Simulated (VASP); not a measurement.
A convergence study with VASP on TlCl (CsCl type): one setting is varied, all else stays as given below, so the limit is that of these other settings. The cell's lengths are 1 % over those of the tabulated start and one atom is moved, so it is off equilibrium.

```yaml
crystal:
  lattice:
    - [3.87840, 0.00000, 0.00000]
    - [0.00000, 3.87840, 0.00000]
    - [0.00000, 0.00000, 3.87840]
  atoms:
    - { symbol: Tl, position: [0.00000, 0.00000, 0.00000] }
    - { symbol: Cl, position: [0.51562, 0.50000, 0.50000] }
```

Level of theory: PBE GGA, VASP's PBE PAW potentials (set 64) (plane waves; VASP). The tightest run used: 1000 eV cut-off, 8×8×8 Γ-centred mesh, Gaussian smearing of 0.050 eV, potentials Tl_d Cl.

Unless said otherwise, spin-orbit coupling is left out, though it shifts the bands of the heavy elements here. Gaps are read on the run's mesh, which can miss a band edge.

```
setting      E (eV/atom)  pressure (GPa)  gap on the mesh (eV)  plane waves
-----------  -----------  --------------  --------------------  -----------
ENCUT = 150      -2.3881         -103.53                 2.163          280
ENCUT = 200      -2.9655          -15.41                 2.149          389
ENCUT = 250      -3.0066           -1.18                 2.163          552
ENCUT = 300      -3.0081           -0.08                 2.166          739
ENCUT = 350      -3.0065            0.08                 2.166          912
```

**Question.** These are the cheaper rows. Estimate the results at ENCUT = 1000, and how far the last row shown lies from them.

**Answer.** 
```csv
quantity,tightest run,last row shown is off by
E (eV/atom),-3.0072,0.0007
pressure (GPa),0.40,-0.31
gap on the mesh (eV),2.167,-0.001
```

Left out are rungs that failed or repeat a setting and relaxations that didn't move; long series are thinned to 24 rows.

The compound is TlCl in the CsCl type structure. The cell was not relaxed at this level, it is distorted from the ideal structure.
